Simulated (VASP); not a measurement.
Computed with PBEsol GGA, VASP's PBE PAW potentials (set 64) (plane waves; VASP).

The input files of a VASP run:

### INCAR
```
# general
SYSTEM  = BaIn4
PREC    = Accurate
ENCUT   = 300
LREAL   = .FALSE.
LASPH   = .TRUE.

# electronic loop
EDIFF   = 1E-6
NELM    = 100
ALGO    = Normal
LMAXMIX = 4

# smearing
ISMEAR  = 0
SIGMA   = 0.272

# functional
GGA     = PS

# ions
ISIF    = 2

# output
LWAVE   = .FALSE.
LCHARG  = .FALSE.
```

### POSCAR
```
BaIn4
1
   -2.5731840000     2.5731840000     6.1738250000
    2.5731840000    -2.5731840000     6.1738250000
    2.5731840000     2.5731840000    -6.1738250000
Ba In
1 4
Direct
  0.0000000000   0.0000000000   0.0000000000
  0.7500000000   0.2500000000   0.5000000000
  0.2500000000   0.7500000000   0.5000000000
  0.6177900000   0.6177900000   0.0000000000
  0.3822100000   0.3822100000   0.0000000000
```

File KPOINTS:
```
Automatic
0
Gamma
 5 5 5
0 0 0
```

POTCAR, in this order: Ba_sv In_d (PBE.64 set). Program: vasp_std.

What VASP printed:

### OSZICAR
```
       N       E                     dE             d eps       ncg     rms          rms(c)
DAV:   1     0.543052097725E+03    0.54305E+03   -0.21763E+04  1332   0.142E+03
DAV:   2     0.441992378566E+02   -0.49885E+03   -0.48728E+03  1347   0.408E+02
DAV:   3    -0.138943686945E+02   -0.58094E+02   -0.57017E+02  1634   0.170E+02
DAV:   4    -0.160523574644E+02   -0.21580E+01   -0.21491E+01  1856   0.350E+01
DAV:   5    -0.161457755326E+02   -0.93418E-01   -0.93389E-01  2096   0.481E+00    0.598E+00
DAV:   6    -0.159766022710E+02    0.16917E+00   -0.36382E-01  1680   0.939E+00    0.282E+00
DAV:   7    -0.159436643110E+02    0.32938E-01   -0.15283E-01  1776   0.410E+00    0.746E-01
DAV:   8    -0.159407189995E+02    0.29453E-02   -0.17172E-02  2048   0.175E+00    0.137E-01
DAV:   9    -0.159409203759E+02   -0.20138E-03   -0.22109E-03  1648   0.754E-01    0.746E-02
DAV:  10    -0.159409350343E+02   -0.14658E-04   -0.38898E-04  1968   0.201E-01    0.371E-02
DAV:  11    -0.159409445112E+02   -0.94769E-05   -0.82408E-05  1824   0.139E-01    0.181E-02
DAV:  12    -0.159409443843E+02    0.12691E-06   -0.87143E-06  1728   0.549E-02
   1 F= -.15940944E+02 E0= -.15912609E+02  d E =-.566707E-01
```

OUTCAR:
```
------------------------ aborting loop because EDIFF is reached ----------------------------------------
  FORCE on cell =-STRESS in cart. coord.  units (eV):
  Direction    XX          YY          ZZ          XY          YZ          ZX
  --------------------------------------------------------------------------------------
  Total       -3.8701864     -3.8701864     -3.4176079      0.0000000     -0.0000000      0.0000000
  in kB      -37.9215844    -37.9215844    -33.4870453      0.0000000     -0.0000000      0.0000000
  external PRESSURE =     -36.4434047 kB  Pullay stress =       0.0000000 kB
  volume of cell :      163.51
      direct lattice vectors                 reciprocal lattice vectors
    -2.573184000  2.573184000  6.173825000     0.000000000  0.194311794  0.080987070
     2.573184000 -2.573184000  6.173825000     0.194311794  0.000000000  0.080987070
     2.573184000  2.573184000 -6.173825000     0.194311794  0.194311794  0.000000000
 POSITION                                       TOTAL-FORCE (eV/Angst)
 -----------------------------------------------------------------------------------
      0.00000      0.00000      0.00000         0.000000      0.000000      0.000000
     -0.00000      2.57318      3.08691         0.000000      0.000000      0.000000
      2.57318     -0.00000      3.08691         0.000000      0.000000      0.000000
      0.00000      0.00000      7.62825        -0.000000     -0.000000      0.065809
      0.00000      0.00000      4.71940         0.000000      0.000000     -0.065809
 -----------------------------------------------------------------------------------
    total drift:                                0.000000      0.000000     -0.000000
  FREE ENERGIE OF THE ION-ELECTRON SYSTEM (eV)
  ---------------------------------------------------
  free  energy   TOTEN  =       -15.9409443843 eV

  energy  without entropy=      -15.8842736576  energy(sigma->0) =      -15.91260902
```
(Selected blocks of OUTCAR.)

At this cut-off the stress carries a Pulay error, which pulls relaxed volumes low.

The structure comes from a computed database's BaIn4 entry (I4/mmm); how it stands against other phases isn't given here. The cell was not relaxed at this level. The k-mesh is coarse (spacing up to 0.35 per Å, 2π included), so the numbers may not be converged in it.
